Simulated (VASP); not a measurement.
Consider the following.

```yaml
crystal:
  lattice:
    - [0.00000, 2.24582, 2.24582]
    - [2.24582, 0.00000, 2.24582]
    - [2.24582, 2.24582, 0.00000]
  atoms:
    - { symbol: Ta, position: [0.00000, 0.00000, 0.00000] }
    - { symbol: C, position: [0.50000, 0.50000, 0.50000] }
```

The numbers are results of MS2 meta-GGA, VASP's PBE PAW potentials (set 64) (plane waves; VASP), not measurements. Numerical set-up: 520 eV cut-off, 14×14×14 Γ-centred mesh, first-order Methfessel-Paxton smearing of 0.10 eV, potentials Ta_pv C.

The job: TaC (rock salt), 2 atoms, MS2, static run, 520 eV, 14×14×14 Γ-centred mesh. Roughly how much core time does it take on a busy server core?

About 3 core-minutes (one run on a shared machine, a rough figure). It had 104 irreducible k-points, 11 bands, up to 624 plane waves and 20 electronic steps.

The compound is TaC in the rock salt structure. This cell is one point of a volume scan, at 1.03 of the reference volume.
